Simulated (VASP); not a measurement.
# WS2 (Tungstenite): the relaxed cell at several levels, part 3 of 4

Which functional gives the lattice of WS2 (Tungstenite) as experiment finds it, and is a dearer one worth its cost? The start is a cell from a database of measured crystal structures.

VASP 6.6.1, plane waves and PAW; the level of theory is named at each step.

So far. Step 3 (Relaxation with PBEsol): It ends at 18.03 Å³/atom, +2.0 % from the start, with 0.02 GPa left. The conventional cell has a = 3.142 and c = 12.656 Å. Step 4 (Relaxation with PBE): It ends at 21.01 Å³/atom, +18.8 % from the start, with -0.02 GPa left. The conventional cell has a = 3.183 and c = 14.368 Å. That is far more than a functional's usual error.

**5. Relaxation with r2SCAN**

This step: r2SCAN; plane waves and PAW (W, S) (VASP 6.6.1).

r2SCAN adds the kinetic-energy density, costs more than a GGA and is run with LASPH.

The input, INCAR:

```
SYSTEM = WS2
PREC = Accurate
ENCUT = 520
EDIFF = 1E-06
NELM = 100
ISMEAR = -1
SIGMA = 0.05
LREAL = .FALSE.
ALGO = Normal
METAGGA = R2SCAN
LASPH = .TRUE.
NBANDS = 24
LORBIT = 11
LWAVE = .FALSE.
LCHARG = .FALSE.
KPAR = 4
IBRION = 2
NSW = 60
ISIF = 3
EDIFFG = -0.01
```

The input, POSCAR:

```
WS2
1.0
    3.1532000000      0.0000000000      0.0000000000
   -1.5766000000      2.7307513032      0.0000000000
    0.0000000000      0.0000000000     12.3230000000
W S
2 4
Direct
    0.3333333333      0.6666666667      0.2500000000
    0.6666666667      0.3333333333      0.7500000000
    0.3333333333      0.6666666667      0.6225000000
    0.6666666667      0.3333333333      0.1225000000
    0.3333333333      0.6666666667      0.8775000000
    0.6666666667      0.3333333333      0.3775000000
```

The input, KPOINTS:

```
Automatic mesh
0
Gamma
10 10 3
0 0 0
```

Potentials, in the order of the species: W and S (PBE family, release 64).

The run is started by

```bash
mpirun -np 4 vasp_std
```

The log of the run:

```text
[banner, memory and clock lines left out]
running    4 mpi-ranks, on    1 nodes
[...]
[... a notice as in an earlier step ...]

 LDA part: xc-table for (None), standard interpolation
 POSCAR, INCAR and KPOINTS ok, starting setup
[...]
entering main loop
       N       E                     dE             d eps       ncg     rms          rms(c)
DAV:   1     0.968548112592E+02    0.96855E+02   -0.16777E+04  1344   0.137E+03
DAV:   2    -0.131892559879E+03   -0.22875E+03   -0.22117E+03  1872   0.295E+02
DAV:   3    -0.146744840006E+03   -0.14852E+02   -0.14763E+02  1816   0.725E+01
DAV:   4    -0.147029561862E+03   -0.28472E+00   -0.28423E+00  1824   0.113E+01
[...]
DAV:  12    -0.140299577463E+03   -0.76733E-04   -0.46333E-04  1712   0.131E-01    0.600E-02
DAV:  13    -0.140299581713E+03   -0.42497E-05   -0.65083E-05  1704   0.570E-02    0.439E-02
DAV:  14    -0.140299581802E+03   -0.89623E-07   -0.27477E-06  1552   0.110E-02
   1 F= -.14029958E+03 E0= -.14029958E+03  d E =-.140300E+03
[... from here on, the cycles between the ionic steps are left out ...]
   2 F= -.14031073E+03 E0= -.14031073E+03  d E =-.111452E-01
   3 F= -.14031360E+03 E0= -.14031360E+03  d E =-.140195E-01
   4 F= -.14031912E+03 E0= -.14031912E+03  d E =-.551907E-02
   5 F= -.14032066E+03 E0= -.14032066E+03  d E =-.706152E-02
   6 F= -.14033015E+03 E0= -.14033015E+03  d E =-.948997E-02
   7 F= -.14034710E+03 E0= -.14034710E+03  d E =-.264385E-01
   8 F= -.14034872E+03 E0= -.14034872E+03  d E =-.280600E-01
   9 F= -.14035122E+03 E0= -.14035122E+03  d E =-.305617E-01
  10 F= -.14035157E+03 E0= -.14035157E+03  d E =-.309033E-01
  11 F= -.14034751E+03 E0= -.14034751E+03  d E =0.405585E-02
  12 F= -.14035183E+03 E0= -.14035183E+03  d E =-.264865E-03
  13 F= -.14035168E+03 E0= -.14035168E+03  d E =0.152080E-03
  14 F= -.14035191E+03 E0= -.14035191E+03  d E =-.834003E-04
[...]
reached required accuracy - stopping structural energy minimisation
```

Run time: 22 min. Hardware: 4 MPI ranks of AMD EPYC 7R43, shared host; peak memory 0.99 GiB.

OUTCAR, selected parts (step 5):

```text
  Total        0.0194784      0.0194784      0.0048154     -0.0000000      0.0000000      0.0000000
  in kB        0.2745661      0.2745661      0.0678778     -0.0000000      0.0000000      0.0000000
  external PRESSURE =       0.2056700 kB  Pullay stress =       0.0000000 kB

 POSITION                                       TOTAL-FORCE (eV/Angst)
 -----------------------------------------------------------------------------------
     -0.00000      1.83338      3.25388         0.000000     -0.000000      0.000000
      1.58775      0.91669      9.76165        -0.000000     -0.000000      0.000000
     -0.00000      1.83338      8.20309        -0.000000     -0.000000      0.000053
      1.58775      0.91669      1.69532        -0.000000     -0.000000      0.000053
     -0.00000      1.83338     11.32021         0.000000      0.000000     -0.000053
      1.58775      0.91669      4.81244        -0.000000      0.000000     -0.000053
 -----------------------------------------------------------------------------------
    total drift:                               -0.000000      0.000000     -0.000000

  FREE ENERGIE OF THE ION-ELECTRON SYSTEM (eV)
  ---------------------------------------------------
  free  energy   TOTEN  =      -140.3519144190 eV

  energy  without entropy=     -140.3519143967  energy(sigma->0) =     -140.35191441

[... 2 parts as in an earlier step ...]

[... 2 further parts left out ...]
[key lines of the parts left out:]
E-fermi :   6.0143
```

The bonds form layers, held to each other by dispersion, which r2SCAN holds only at short range, so the spacing between them may come out too wide.

Relaxation path:

| step | energy less that of the first step (eV) | largest force (eV/Å) | pressure (GPa) | volume (Å³) |
| --- | --- | --- | --- | --- |
| 1 | 0.0000 | 0.2076 | 1.61 | 106.11 |
| 2 | -0.0111 | 0.3389 | -1.64 | 108.86 |
| 3 | -0.0140 | 0.2987 | -0.65 | 107.99 |
| 4 | -0.0195 | 0.0971 | 0.89 | 108.29 |
| 5 | -0.0211 | 0.0309 | 0.41 | 108.19 |
| 6 | -0.0306 | 0.0242 | 0.27 | 108.99 |
| 7 | -0.0475 | 0.0021 | 0.05 | 111.36 |
| 8 | -0.0491 | 0.0695 | 0.18 | 116.09 |
| 9 | -0.0516 | 0.0592 | 0.14 | 114.57 |
| 10 | -0.0520 | 0.0538 | 0.14 | 113.72 |
| 11 | -0.0479 | 0.2129 | -1.16 | 114.05 |
| 12 | -0.0522 | 0.0010 | -0.12 | 113.79 |
| 13 | -0.0521 | 0.0015 | 0.22 | 113.46 |
| 14 | -0.0523 | 0.0001 | 0.02 | 113.66 |

| conventional cell, symmetrised | before | after | change |
| --- | --- | --- | --- |
| a (Å) | 3.153 | 3.176 | +0.7 % |
| b (Å) | 3.153 | 3.176 | +0.7 % |
| c (Å) | 12.323 | 13.016 | +5.6 % |
| volume (Å³/atom) | 17.68 | 18.94 | +7.1 % |

The atoms that moved most (Å, as changes of fractional coordinates times the final cell):

| atom | dx | dy | dz | length |
| --- | --- | --- | --- | --- |
| S4 | 0.000 | 0.000 | 0.101 | 0.101 |
| S6 | 0.000 | 0.000 | -0.101 | 0.101 |
| S5 | 0.000 | 0.000 | -0.101 | 0.101 |
| S3 | 0.000 | 0.000 | 0.101 | 0.101 |

Final coordinates:

```xyz
6
Lattice="3.1755 0.0000 0.0000 -1.5878 2.7501 0.0000 0.0000 0.0000 13.0155" Properties=species:S:1:pos:R:3 pbc="T T T"
W     0.0000    1.8334    3.2539
W     1.5878    0.9167    9.7617
S     0.0000    1.8334    8.2031
S     1.5878    0.9167    1.6953
S     0.0000    1.8334   11.3202
S     1.5878    0.9167    4.8124
```

It ends at 18.94 Å³/atom, +7.1 % from the start, with 0.02 GPa left. The conventional cell has a = 3.176 and c = 13.016 Å.

**6. Relaxation with PBE + D3(BJ)**

This step: PBE with D3(BJ); plane waves and PAW (W, S) (VASP 6.6.1).

A dispersion term adds the long-range attraction that semilocal functionals lack. D3 with Becke-Johnson damping keeps a finite attraction at short range.

INCAR, as its differences from that of step 5:

```diff
@@ -9,5 +9,6 @@
 ALGO = Normal
-METAGGA = R2SCAN
+GGA = PE
+IVDW = 12
+NBANDS = 24
 LASPH = .TRUE.
-NBANDS = 24
 LORBIT = 11
```

POSCAR is that of step 5.

KPOINTS is that of step 5.

The run is started by

```bash
mpirun -np 4 vasp_std
```

The log of the run:

```text
[... set-up lines as in an earlier step ...]
 entering main loop
       N       E                     dE             d eps       ncg     rms          rms(c)
[... 14 cycles as in an earlier step ...]
   1 F= -.49900343E+02 E0= -.49900343E+02  d E =-.499003E+02
[... from here on, the cycles between the ionic steps are left out ...]
   2 F= -.49901652E+02 E0= -.49901651E+02  d E =-.130871E-02
   3 F= -.49901665E+02 E0= -.49901664E+02  d E =-.132154E-02
   4 F= -.49902462E+02 E0= -.49902461E+02  d E =-.797196E-03
   5 F= -.49903826E+02 E0= -.49903826E+02  d E =-.216183E-02
   6 F= -.49903941E+02 E0= -.49903940E+02  d E =-.227629E-02
   7 F= -.49904969E+02 E0= -.49904968E+02  d E =-.102801E-02
   8 F= -.49906717E+02 E0= -.49906716E+02  d E =-.277585E-02
   9 F= -.49906822E+02 E0= -.49906821E+02  d E =-.288099E-02
  10 F= -.49906817E+02 E0= -.49906816E+02  d E =-.287580E-02
  11 F= -.49906859E+02 E0= -.49906858E+02  d E =-.418930E-04
  12 F= -.49906863E+02 E0= -.49906862E+02  d E =-.462387E-04
  13 F= -.49906882E+02 E0= -.49906882E+02  d E =-.195735E-04
 trial-energy change:   -0.000020  1 .order   -0.000020   -0.000031   -0.000009
 step:   0.7559(harm=  0.7559)  dis= 0.00053  next Energy=   -49.906884 (dE=-0.216E-04)
 reached required accuracy - stopping structural energy minimisation
```

Run time: 3.6 min. Hardware: 4 MPI ranks; peak memory 1 GiB; 14 min of CPU time.

Parts of OUTCAR (step 6):

```text
 Edisp (eV)   -2.62771

 Edisp (eV)   -2.62740

  Total       0.01198     0.01198     0.00919     0.00000    -0.00000     0.00000
  in kB       0.18466     0.18466     0.14159     0.00000    -0.00000     0.00000
  external pressure =        0.17 kB  Pullay stress =        0.00 kB

 POSITION                                       TOTAL-FORCE (eV/Angst)
 -----------------------------------------------------------------------------------
     -0.00000      1.81781      3.02770         0.000000      0.000000      0.000000
      1.57427      0.90891      9.08309         0.000000     -0.000000      0.000000
     -0.00000      1.81781      7.50922        -0.000000     -0.000000      0.004552
      1.57427      0.90891      1.45382        -0.000000     -0.000000      0.004552
     -0.00000      1.81781     10.65697         0.000000      0.000000     -0.004552
      1.57427      0.90891      4.60157         0.000000      0.000000     -0.004552
 -----------------------------------------------------------------------------------
    total drift:                               -0.000000      0.000000     -0.000000

  FREE ENERGIE OF THE ION-ELECTRON SYSTEM (eV)
  ---------------------------------------------------
  free  energy   TOTEN  =       -49.9068824393 eV

  energy  without entropy=      -49.9068809779  energy(sigma->0) =      -49.90688171

[... 2 parts as in an earlier step ...]

[... 2 further parts left out ...]
[key lines of the parts left out:]
E-fermi :   7.1159
```

It ends at 17.33 Å³/atom, -2.0 % from the start, with 0.02 GPa left. The conventional cell has a = 3.149 and c = 12.111 Å. Against plain PBE, the dispersion term moves a by -1.1 % and c by -15.7 %.

**7. Relaxation with r2SCAN + rVV10**

This step: r2SCAN with rVV10; plane waves and PAW (W, S) (VASP 6.6.1).

LUSE_VDW switches on a nonlocal correlation term for dispersion.

INCAR, as its differences from that of step 6:

```diff
@@ -9,6 +9,9 @@
 ALGO = Normal
-GGA = PE
-IVDW = 12
+METAGGA = R2SCAN
+LUSE_VDW = .TRUE.
+IVDW_NL = 2
+BPARAM = 11.95
+CPARAM = 0.0093
+LASPH = .TRUE.
 NBANDS = 24
-LASPH = .TRUE.
 LORBIT = 11
```

POSCAR is that of step 6.

KPOINTS is that of step 6.

The run is started by

```bash
mpirun -np 4 vasp_std
```

The log of the run:

```text
[banner, memory and clock lines left out]
running    4 mpi-ranks, on    1 nodes
[...]
|                                                                             |
|               ----> ADVICE to this user running VASP <----                  |
|                                                                             |
|     You have switched on vdW-DFT.                                           |
|     This routine was written and supplied by Jiri Klimes. We recommend      |
|     that you carefully read and cite the following publications:            |
|       J. Klimes, D.R. Bowler, A. Michelides                                 |
|          J. Phys.: Cond Matt. 22 022201 (2010)                              |
|       J. Klimes, D.R. Bowler, A. Michelides                                 |
|          Phys. Rev. B. 83, 195131 (2011)                                    |
|     and references therein.                                                 |
|                                                                             |

[...]
Total rVV10 correction in eV:      0.6637167    47.2063435
Total rVV10 correction in eV:      0.6637167    47.2063435
Total rVV10 correction in eV:      0.6637167    47.2063435
Total rVV10 correction in eV:      0.6637167    47.2063435
Total rVV10 correction in eV:      0.6637267    47.2063435
Total rVV10 correction in eV:      0.6637267    47.2063435
Total rVV10 correction in eV:      0.6637267    47.2063435
Total rVV10 correction in eV:      0.6637267    47.2063435
   1 F= -.13963388E+03 E0= -.13963388E+03  d E =-.139634E+03
[... from here on, the cycles between the ionic steps are left out ...]
   2 F= -.13963841E+03 E0= -.13963841E+03  d E =-.452813E-02
   3 F= -.13963882E+03 E0= -.13963882E+03  d E =-.493994E-02
   4 F= -.13963902E+03 E0= -.13963902E+03  d E =-.201820E-03
   5 F= -.13963947E+03 E0= -.13963947E+03  d E =-.651061E-03
   6 F= -.13964063E+03 E0= -.13964063E+03  d E =-.116134E-02
   7 F= -.13964264E+03 E0= -.13964264E+03  d E =-.316733E-02
   8 F= -.13964103E+03 E0= -.13964103E+03  d E =-.155697E-02
   9 F= -.13964286E+03 E0= -.13964286E+03  d E =-.338711E-02
  10 F= -.13964112E+03 E0= -.13964112E+03  d E =0.174447E-02
  11 F= -.13964297E+03 E0= -.13964297E+03  d E =-.109455E-03
[...]
reached required accuracy - stopping structural energy minimisation
```

The job ended after 33 min (4 MPI ranks; peak memory 1.8 GiB).

Parts of OUTCAR (step 7):

```text
  Total       -0.0212454     -0.0212454      0.0114373     -0.0000000      0.0000000      0.0000000
  in kB       -0.3138526     -0.3138526      0.1689606     -0.0000000      0.0000000      0.0000000
  external PRESSURE =      -0.1529149 kB  Pullay stress =       0.0000000 kB

 POSITION                                       TOTAL-FORCE (eV/Angst)
 -----------------------------------------------------------------------------------
     -0.00000      1.82863      3.12096        -0.000000      0.000000      0.000000
      1.58364      0.91431      9.36289        -0.000000      0.000000      0.000000
     -0.00000      1.82863      7.80101         0.000000     -0.000000     -0.006524
      1.58364      0.91431      1.55908         0.000000     -0.000000     -0.006524
     -0.00000      1.82863     10.92477        -0.000000      0.000000      0.006524
      1.58364      0.91431      4.68284        -0.000000      0.000000      0.006524
 -----------------------------------------------------------------------------------
    total drift:                               -0.000000      0.000000     -0.000000

  FREE ENERGIE OF THE ION-ELECTRON SYSTEM (eV)
  ---------------------------------------------------
  free  energy   TOTEN  =      -139.6429690126 eV

  energy  without entropy=     -139.6429688562  energy(sigma->0) =     -139.64296893

[... 2 parts as in an earlier step ...]

[... 2 further parts left out ...]
[key lines of the parts left out:]
E-fermi :   6.5492
```

It ends at 18.08 Å³/atom, +2.2 % from the start, with -0.02 GPa left. The conventional cell has a = 3.167 and c = 12.484 Å. Against plain r2SCAN, the dispersion term moves a by -0.3 % and c by -4.1 %.

**8. Relaxation with PBEsol + D3(BJ)**

This step: PBEsol with D3(BJ); plane waves and PAW (W, S) (VASP 6.6.1).

INCAR, as its differences from that of step 7:

```diff
@@ -9,9 +9,6 @@
 ALGO = Normal
-METAGGA = R2SCAN
-LUSE_VDW = .TRUE.
-IVDW_NL = 2
-BPARAM = 11.95
-CPARAM = 0.0093
+GGA = PS
+IVDW = 12
+NBANDS = 24
 LASPH = .TRUE.
-NBANDS = 24
 LORBIT = 11
```

POSCAR is that of step 7.

KPOINTS is that of step 7.

The run is started by

```bash
mpirun -np 4 vasp_std
```

The log of the run:

```text
[... set-up lines as in an earlier step ...]
 entering main loop
       N       E                     dE             d eps       ncg     rms          rms(c)
[... 14 cycles as in an earlier step ...]
   1 F= -.52973845E+02 E0= -.52973845E+02  d E =-.529738E+02
[... from here on, the cycles between the ionic steps are left out ...]
   2 F= -.52811142E+02 E0= -.52811141E+02  d E =0.162703E+00
   3 F= -.53016847E+02 E0= -.53016846E+02  d E =-.430017E-01
   4 F= -.53032884E+02 E0= -.53032883E+02  d E =-.160370E-01
   5 F= -.53034890E+02 E0= -.53034889E+02  d E =-.180432E-01
   6 F= -.53049445E+02 E0= -.53049444E+02  d E =-.145554E-01
   7 F= -.53068176E+02 E0= -.53068171E+02  d E =-.332859E-01
   8 F= -.53069231E+02 E0= -.53069224E+02  d E =-.105532E-02
   9 F= -.53071545E+02 E0= -.53071539E+02  d E =-.336878E-02
  10 F= -.53071918E+02 E0= -.53071912E+02  d E =-.373358E-03
  11 F= -.53072231E+02 E0= -.53072226E+02  d E =-.686241E-03
[...]
reached required accuracy - stopping structural energy minimisation
```

Elapsed: 4.9 min, on 4 MPI ranks; peak memory 0.97 GiB; 19 min of CPU time.

From OUTCAR (step 8):

```text
 Edisp (eV)   -2.51282

 Edisp (eV)   -2.50306

  Total      -0.04597    -0.04597     0.04445    -0.00000     0.00000     0.00000
  in kB      -0.74630    -0.74630     0.72165    -0.00000     0.00000     0.00000
  external pressure =       -0.26 kB  Pullay stress =        0.00 kB

 POSITION                                       TOTAL-FORCE (eV/Angst)
 -----------------------------------------------------------------------------------
     -0.00000      1.79684      2.94149         0.000000     -0.000000      0.000000
      1.55611      0.89842      8.82447         0.000000      0.000000      0.000000
     -0.00000      1.79684      7.25202        -0.000000      0.000000      0.000273
      1.55611      0.89842      1.36904        -0.000000      0.000000      0.000273
     -0.00000      1.79684     10.39693         0.000000     -0.000000     -0.000273
      1.55611      0.89842      4.51395         0.000000     -0.000000     -0.000273
 -----------------------------------------------------------------------------------
    total drift:                               -0.000000      0.000000     -0.000000

  FREE ENERGIE OF THE ION-ELECTRON SYSTEM (eV)
  ---------------------------------------------------
  free  energy   TOTEN  =       -53.0722308935 eV

  energy  without entropy=      -53.0722207940  energy(sigma->0) =      -53.07222584

[... 2 parts as in an earlier step ...]

[... 2 further parts left out ...]
[key lines of the parts left out:]
E-fermi :   7.6379
```

It ends at 16.45 Å³/atom, -7.0 % from the start, with -0.03 GPa left. The conventional cell has a = 3.112 and c = 11.766 Å. Against plain PBEsol, the dispersion term moves a by -0.9 % and c by -7.0 %.

(Continued in part 4 of 4.)

[Lines on the potential files, build, host, timing and source positions are cut from VASP's logs without a mark.]

[Logs are printed without paths, hosts, clocks, repeated set-up lines and the standing remarks that a program may print on its own settings, such as how far it seeks lower states.]

[Hosts, paths, dates, database ids (printed as entryN), source tags and the programs' standing remarks are cut or masked in the printed files.]

[A measured line is paired with the nearest computed mode of its activity, which favours agreement.]

[In band tables of VASP the shares of atoms and orbitals are scaled to a sum of 1 inside the atoms' spheres.]
